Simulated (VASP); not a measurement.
Wanted: the native input for a VASP 6.6.1 run.

| Property | Result |
| --- | --- |
| Task | relaxation of shape and atoms at fixed volume |
| Functional | PBEsol |
| Potentials or basis | VASP PAW PBE potentials, release 64 (Cu, At) |
| Cutoff | 600 eV |
| k mesh | 8 × 8 × 6 |
| Occupations | gaussian, width 0.05 eV |
| Spin | no spin polarisation |
| Dipole correction | no |
| Further INCAR settings | ALGO = Fast; EDIFF = 1e-06; IBRION = 2; EDIFFG = -0.01; NSW = 60; ISIF = 4 |

The structure of CuAt lies in POSCAR:

```
CuAt
1.0
    4.3464098184      0.0000000000      0.0000000000
   -2.1732049092      3.7641013180      0.0000000000
    0.0000000000      0.0000000000      7.1264954328
Cu At
2 2
Direct
    0.3333333333      0.6666666667      0.0049142987
    0.6666666667      0.3333333333      0.5049142987
    0.3333333333      0.6666666667      0.3800857013
    0.6666666667      0.3333333333      0.8800857013
```

The cell was built by a generator and needn't be a form met in nature.

These files were run (other wordings do the same):

INCAR

```
SYSTEM = CuAt
PREC = Accurate ; ENCUT = 600
EDIFF = 1E-6 ; ISMEAR = 0
SIGMA = 0.05 ; LREAL = .FALSE.
LASPH = .TRUE. ; NELM = 80
ALGO = Fast ; ISIF = 4
LWAVE = .FALSE. ; LCHARG = .FALSE.
GGA = PS ; IBRION = 2
NSW = 60 ; EDIFFG = -0.01
```

KPOINTS

```
Automatic mesh
0
G
  8 8 6
  0 0 0
```

Potentials or basis: VASP PAW PBE potentials, release 64 (Cu, At).

Run with:

```sh
$ cat potpaw_PBE.64/Cu/POTCAR potpaw_PBE.64/At/POTCAR > POTCAR
$ mpirun -np 1 vasp_std > vasp.out
```

Results of the run:

| Item | Value |
| --- | --- |
| Energy gained by relaxing | 0.1 meV/atom |
| Ionic steps | 5 |
| Pressure after relaxing | 0.1 GPa |
| Largest force after relaxing | 0.004 eV/Å |
| Band gap on the k mesh | 0.03 eV, direct |

Caveat: the PAW data sets were made with another functional, which shifts forces and pressure a little; spin-orbit coupling is left out, which moves the levels of the heavy elements.

Run time: 7.2 min on 1 thread of Intel(R) Xeon(R) Platinum 8488C (Sapphire Rapids), on a shared host, peak memory 0.35 GiB.
